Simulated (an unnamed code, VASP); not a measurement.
## MgZn2Te2Se in two plane-wave programs

Wanted: the spread between two codes on one cell, functional and k mesh. The cell is generated by rule, not measured, and may not be a known phase. The cell is taken from a series of runs on this material, whose earlier steps may have relaxed, scaled, displaced or heated it; both programs get it as it stands.

Main program and level: unnamed code; plane waves, with VASP 6.6.1 beside it; PBEsol.

The structure was built from a prototype and need not be the compound's stable phase.

### 1. The structure

The structure is orthorhombic, space group Imm2 (No. 44). Conventional cell: a = 4.264 Å, b = 4.264 Å, c = 18.090 Å, α = 90.00°, β = 90.00°, γ = 90.00°. Mg has 2 Se at 2.61 Å and 2 Te at 2.61 Å nearest. Nearest to Se lie 2 Mg at 2.61 Å and 2 Zn at 2.61 Å. Te has 4 Zn at 2.61 Å nearest. Nearest to Te lie 2 Mg at 2.61 Å and 2 Zn at 2.61 Å. Nearest to Zn lie 2 Te at 2.61 Å and 2 Se at 2.61 Å. Nearest to Zn lie 4 Te at 2.61 Å. Farther neighbours and most contacts between anions are not listed.

Coordinates:

```cif
data_structure
_symmetry_space_group_name_H-M 'Imm2'
_symmetry_Int_Tables_number 44
_cell_length_a 4.2639
_cell_length_b 4.2639
_cell_length_c 18.0900
_cell_angle_alpha 90.000
_cell_angle_beta 90.000
_cell_angle_gamma 90.000
_cell_volume 328.88
loop_
_atom_site_label
_atom_site_type_symbol
_atom_site_symmetry_multiplicity
_atom_site_Wyckoff_symbol
_atom_site_fract_x
_atom_site_fract_y
_atom_site_fract_z
_atom_site_occupancy
Mg1 Mg 2 b 0.00000 0.50000 0.33333 1
Se1 Se 2 a 0.50000 0.50000 0.41667 1
Te1 Te 2 a 0.50000 0.50000 0.08333 1
Te2 Te 2 a 0.00000 0.00000 0.25000 1
Zn1 Zn 2 b 0.00000 0.50000 0.00000 1
Zn2 Zn 2 b 0.50000 0.00000 0.16667 1
```

### 2. The unnamed code: single point, PBEsol

The unnamed code runs on its default PAW (the set named soft_2) files.

With cell and atoms fixed, the geometry can't cause a difference; cores, projectors, grids and the points listed under the comparison can.

input.yaml reads:

```yaml
crystal:
  lattice:
    - [3.015, 3.015, 0.0]
    - [-3.015, 3.015, 0.0]
    - [3.015, 0.0, 9.045]
  atoms:
    - { symbol: Mg, position: [0.666667, 0.333333, 0.666667] }
    - { symbol: Se, position: [0.083333, 0.416667, 0.833333] }
    - { symbol: Te, position: [0.416667, 0.083333, 0.166667] }
    - { symbol: Te, position: [0.75, 0.75, 0.5] }
    - { symbol: Zn, position: [0.0, 0.0, 0.0] }
    - { symbol: Zn, position: [0.333333, 0.666667, 0.333333] }
kpoints:
  mp_grid: { grid: [4, 4, 4] }
hamiltonian:
  xc: pbesol
scf:
  occupations: { method: gaussian, width: 0.1 }
output:
  forces: true
  stress: true
  eigenvalues: true
```

Command:

```sh
$ dft run input.yaml --threads 8 --pin off --max-ram 14336MiB --backend cpu --events-out ev --progress --plain --runs-dir out
```

Numbers of over 12 decimals in the logs are rounded to 6 here.

The log of the run:

```text
Warning: the atoms were moved onto the symmetric positions of the space group found under crystal.symmetry.tolerance 1.0e-5 (fractional; no operation is sought that the atoms, as they stand in a round, miss by more than twice it, and no atom is moved by as much as it), and the run uses the moved positions. Before a round's move an operation carried an atom to 6.03e-6 Å from where it should land, the largest such dist [...]
Engine: dft, aarch64-unknown-linux-gnu
Pseudopotentials: kind: paw
Pseudopotential: Mg, paw, valence charge 10, recommended cutoff 420 eV (normal), Mg.paw
Pseudopotential: Se, paw, valence charge 16, recommended cutoff 420 eV (normal), Se.paw
Pseudopotential: Te, paw, valence charge 16, recommended cutoff 420 eV (normal), Te.paw
Pseudopotential: Zn, paw, valence charge 12, recommended cutoff 420 eV (normal), Zn.paw
Functional definition: PBEsol
  exchange = pbesol_x
  correlation = pbesol_c
Crystal: 6 atoms, lattice volume = 164.442 Å³
Basis set: ecut = 420 eV, 3183 PW (Γ), exchange–correlation on 60×60×128 points (8 copies of the dense FFT grid, shifted against one another)
Bands: 50, of which v1, the nominal top of the filled ones, is band 41 counted from 1 (40 counted from 0)
Symmetry: 4 space group operations
Space group: Imm2 (ITA 44), of the structure as read, at distance tolerance 5.5e-5 Å
k-points: 18 of 64 (time reversal used)
Non-local potential: Mg, projectors of the file, l = 0: 3, l = 1: 2, l = 2: 1
Non-local potential: Se, projectors of the file, l = 0: 2, l = 1: 2, l = 2: 3, l = 3: 1
Non-local potential: Te, projectors of the file, l = 0: 2, l = 1: 2, l = 2: 2, l = 3: 2
Non-local potential: Zn, projectors of the file, l = 0: 2, l = 1: 2, l = 2: 3, l = 3: 1
PAW form: soft (Blöchl's): semilocal exchange-correlation on the pseudo side does not see the compensation charge
PAW frozen core: Mg, regenerated for the run's functional, and the local potential with it (the file was generated under x = pbe(κ = 0.804, μ = 0.219515), c = pbe(β = 0.066725))
PAW frozen core: Se, regenerated for the run's functional, and the local potential with it (the file was generated under x = pbe(κ = 0.804, μ = 0.219515), c = pbe(β = 0.066725))
PAW frozen core: Te, regenerated for the run's functional, and the local potential with it (the file was generated under x = pbe(κ = 0.804, μ = 0.219515), c = pbe(β = 0.066725))
PAW frozen core: Zn, regenerated for the run's functional, and the local potential with it (the file was generated under x = pbe(κ = 0.804, μ = 0.219515), c = pbe(β = 0.066725))
PAW one-centre angular grid: Mg, 110 points (default); XC on 64 Gauss nodes
PAW one-centre angular grid: Se, 590 points (default); XC on 64 Gauss nodes
PAW one-centre angular grid: Te, 590 points (default); XC on 64 Gauss nodes
PAW one-centre angular grid: Zn, 590 points (default); XC on 64 Gauss nodes
Initial density: superposition of atomic densities (neutral atoms: chi_scale 0, normalization atom), corrected by the library's trained network
Initial wavefunctions: pseudopotential atomic-orbital guess
Functional: x = pbesol(κ = 0.804, μ = 0.123457), c = pbesol(β = 0.046)
SCF iter   1: F=—  HF=-27704.596646 eV  |F-HF|=—  |Δ(HF+E_count)|=         —  Δρ=2.60e-3  dr2=1.15e-2  ethr=1.77e-3  ⟨swp⟩=9.9  Hψ=4018  notcnv=0  defer=1
preconditioner: auto → Resta (q_TF=auto, 2.430 Å⁻¹)  ε∞=4.5  [insulator: Δε(μ)=1.461 eV  Ē_g=10.217 eV  σ=0.100 eV  W_gap=1.00  n_scr=42 (ndim 8)  ℏωp=19.2 eV  f_vac=0.107  D(μ)=0.00/eV (n_scr^D=0)  ε∞_Penn≈4.5]
SCF iter   2: F=—  HF=-27704.592761 eV  |F-HF|=—  |Δ(HF+E_count)|=   3.89e-3  Δρ=1.09e-3  dr2=3.09e-3  ethr=1.40e-5  ⟨swp⟩=2.4  Hψ=1674  notcnv=0  defer=1
SCF iter   3: F=—  HF=-27704.592357 eV  |F-HF|=—  |Δ(HF+E_count)|=   4.03e-4  Δρ=7.88e-4  dr2=9.91e-4  ethr=3.77e-6  ⟨swp⟩=2.0  Hψ=1324  notcnv=0
automatic band count: iteration 3 solves 49 bands in place of 50: the levels show a gap, and the empty bands left out lie too high to hold charge; the band table lists the bands solved (type scf.n_extra_bands for more)
SCF iter   4: F=—  HF=-27704.592267 eV  |F-HF|=—  |Δ(HF+E_count)|=   9.05e-5  Δρ=2.47e-4  dr2=1.43e-4  ethr=1.21e-6  ⟨swp⟩=2.0  Hψ=1207  notcnv=0
SCF iter   5: F=—  HF=-27704.592335 eV  |F-HF|=—  |Δ(HF+E_count)|=   6.82e-5  Δρ=9.16e-5  dr2=2.70e-5  ethr=1.75e-7  ⟨swp⟩=2.2  Hψ=1482  notcnv=0
SCF iter   6: F=—  HF=-27704.592319 eV  |F-HF|=—  |Δ(HF+E_count)|=   1.57e-5  Δρ=4.55e-5  dr2=3.23e-6  ethr=3.30e-8  ⟨swp⟩=2.0  Hψ=1573  notcnv=0
SCF iter   7: F=—  HF=-27704.592323 eV  |F-HF|=—  |Δ(HF+E_count)|=   3.91e-6  Δρ=3.94e-5  dr2=1.65e-6  ethr=3.94e-9  ⟨swp⟩=2.0  Hψ=1572  notcnv=0
SCF iter   8: F=—  HF=-27704.592323 eV  |F-HF|=—  |Δ(HF+E_count)|=   2.74e-7  Δρ=8.75e-6  dr2=1.28e-7  ethr=2.02e-9  ⟨swp⟩=2.0  Hψ=1194  notcnv=0
SCF iter   9: F=-27704.592323 eV  HF=-27704.592323 eV  |F-HF|=2.11e-8  |Δ(HF+E_count)|=   2.04e-7  Δρ=3.98e-6  dr2=2.31e-8  ethr=1.22e-10  ⟨swp⟩=8.6  Hψ=3736  notcnv=0
SCF 1 converged in 9 iterations: F = -27704.592323 eV  dr2 = 2.31e-8
  greatest PAW one-centre occupation: 1.000 electrons in one spin orbital (limit 2), on the Mg atom at site 0 (counted from 0), in its partial waves of l = 0
SCF converged after 9 iterations
Free energy (F): -27704.592323 eV
Harris-Foulkes:  -27704.592323 eV  (|F-HF|=2.11e-8)
Internal energy: -27704.592323 eV  (E = F + TS)
E sigma→0 (E₀):  -27704.592323 eV
Fermi energy:    6.860933 eV
--- Per-component energies (eV) ---
  E_band       = -1313.367977
  E_kinetic    = 820.369141
  E_local      = -11032.000360  (includes V_loc(G=0)·N_el)
  E_nonlocal   = 119.036301
  E_hartree    = 5295.951532
  E_xc         = -650.334846
  E_vxc        = -449.043098  (∫ρ·V_xc dr)
  E_paw        = -14901.486418  (= ΣΔE_a)
  E_vpaw       = -1363.641746  (= ΣTr[D̂ρ^β])
  E_aug_tail   = -0.001703  (compensation charges beyond the density's cutoff)
  E_ewald      = -7359.537622
  E_core_change = 3.411653  (= ΣΔE_core)
  E_smearing   = -0.000000  (= −TS)
  E_closure    = 0.000000  (closes the sum)
  Σ components = -27704.592323   (vs F -27704.592323, Δ=0.00e0)
--- Forces (eV/Å), atoms counted from 1 ---
  atom   1  Mg     0.00000000     0.00000000     1.29117816
  atom   2  Se    -0.00000000    -0.00000000     0.53349557
  atom   3  Te     0.00000000    -0.00000000    -0.16810042
  atom   4  Te    -0.00000000    -0.00000000    -0.92106878
  atom   5  Zn     0.00000000     0.00000000    -0.67856070
  atom   6  Zn     0.00000000     0.00000000    -0.05696318
  max |Σ_I F_I| component: 1.93e-5 eV/Å
--- Stress (GPa, compression-positive) ---
        0.853294      -0.606191       0.000000
       -0.606191       0.853294       0.000000
        0.000000       0.000000       0.270622
  P = ⅓ Tr σ = 0.6591 GPa (6.591 kbar)
--- Band table (eV; the first three rows and the last of 18) ---
  k-point 0: bands = [... 37 lower, 4.6769, 6.0517, 6.1095, 6.1295, 7.5920, 8.8362, 9.2303, 9.6170, ... 4 higher]
  k-point 1: bands = [... 37 lower, 4.9758, 5.4280, 5.9517, 5.9790, 8.2402, 8.7785, 9.0253, 9.8499, ... 4 higher]
  k-point 2: bands = [... 37 lower, 5.2404, 5.2703, 5.7074, 5.7589, 8.6711, 8.8319, 9.0878, 9.7505, ... 4 higher]
  k-point 17: bands = [... 37 lower, 4.0485, 4.0651, 4.1047, 4.1813, 8.8884, 9.0444, 9.1855, 9.6949, ... 4 higher]
```

The job ended after 4.4 s (8 threads of Arm Neoverse N1, shared host; peak memory 0.69 GiB).

The run ends at a pressure of 0.66 GPa, with forces up to 1.3 eV/Å.

### 3. VASP: single point, PBEsol

The same cell, functional, mesh and smearing now go to VASP, with its own data sets.

Lines of VASP's logs that name or quote its potential files are left out.

INCAR reads:

```
  PREC = Accurate
  ENCUT = 520
  EDIFF = 1E-6
  ISMEAR = 0
  SIGMA = 0.1
  LREAL = F
  LASPH = T
  NELM = 60
  ALGO = Normal
  ISIF = 2
  LWAVE = F
  LCHARG = T
  GGA = PS
  LELF = T
  LVHAR = T
  NBANDS = 31
```

POSCAR reads:

```
MgZn2Te2Se
1.0
    3.0150000000      3.0150000000      0.0000000000
   -3.0150000000      3.0150000000      0.0000000000
    3.0150000000      0.0000000000      9.0450000000
Mg Se Te Zn
1 1 2 2
Direct
    0.6666670000      0.3333330000      0.6666670000
    0.0833330000      0.4166670000      0.8333330000
    0.4166670000      0.0833330000      0.1666670000
    0.7500000000      0.7500000000      0.5000000000
    0.0000000000      0.0000000000      0.0000000000
    0.3333330000      0.6666670000      0.3333330000
```

KPOINTS reads:

```
regular mesh
0
Gamma
  4 4 4
```

Potentials, in the order of the species: Mg, Se, Te and Zn (PBE family, release 64).

Command:

```sh
$ mpirun -np 1 vasp_std > vasp.out
```

The log of the run:

```text
[banner, memory and clock lines left out]
POSCAR found type information on POSCAR MgSeTeZn
 POSCAR found :  4 types and       6 ions
|                                                                             |
|                                                                             |
|     You enforced a specific xc type in the INCAR file but a different       |
|     [... a line on the potential file left out ...]
|     I HOPE YOU KNOW WHAT YOU ARE DOING!                                     |
|                                                                             |

 LDA part: xc-table for (Slater+PW92), standard interpolation
 POSCAR, INCAR and KPOINTS ok, starting setup
 FFT: planning ... GRIDC
 FFT: planning ... GRID_SOFT
 FFT: planning ... GRID
 WAVECAR not read
 entering main loop
N       E                     dE             d eps       ncg     rms          rms(c)
DAV:   1     0.263726098281E+03    0.26373E+03   -0.18657E+04  1116   0.138E+03
DAV:   2     0.657903376024E+01   -0.25715E+03   -0.24490E+03  1173   0.303E+02
DAV:   3    -0.194127946812E+02   -0.25992E+02   -0.25677E+02  1348   0.981E+01
DAV:   4    -0.201144363926E+02   -0.70164E+00   -0.70091E+00  1306   0.161E+01
DAV:   5    -0.201292223118E+02   -0.14786E-01   -0.14785E-01  1502   0.213E+00    0.694E+00
DAV:   6    -0.193282334409E+02    0.80099E+00   -0.20459E+00  1502   0.310E+01    0.537E+00
DAV:   7    -0.192944507456E+02    0.33783E-01   -0.10491E+00  1284   0.566E+00    0.243E+00
DAV:   8    -0.192920344014E+02    0.24163E-02   -0.32517E-02  1342   0.182E+00    0.711E-01
DAV:   9    -0.192918069952E+02    0.22741E-03   -0.74410E-03  1440   0.130E+00    0.189E-01
DAV:  10    -0.192918353211E+02   -0.28326E-04   -0.95290E-04  1395   0.475E-01    0.111E-01
DAV:  11    -0.192919666711E+02   -0.13135E-03   -0.42533E-04  1398   0.162E-01    0.265E-02
DAV:  12    -0.192919655408E+02    0.11303E-05   -0.10739E-04  1385   0.143E-01    0.229E-02
DAV:  13    -0.192919726738E+02   -0.71330E-05   -0.13961E-05  1308   0.553E-02    0.866E-03
DAV:  14    -0.192919742840E+02   -0.16102E-05   -0.76479E-06  1292   0.398E-02    0.246E-03
DAV:  15    -0.192919745389E+02   -0.25495E-06   -0.13788E-06   893   0.728E-03
   1 F= -.19291975E+02 E0= -.19291975E+02  d E =-.236769E-10
```

[end of part 1 of 2]

[Lines on the potential files, build, host, timing and source positions are cut from VASP's logs without a mark.]

[Logs are printed without paths, hosts, clocks, repeated set-up lines and the standing remarks that a program may print on its own settings, such as how far it seeks lower states.]

[Hosts, paths, dates, database ids (printed as entryN), source tags and the programs' standing remarks are cut or masked in the printed files.]

[VASP runs that did not converge can be left out without a line of their own.]
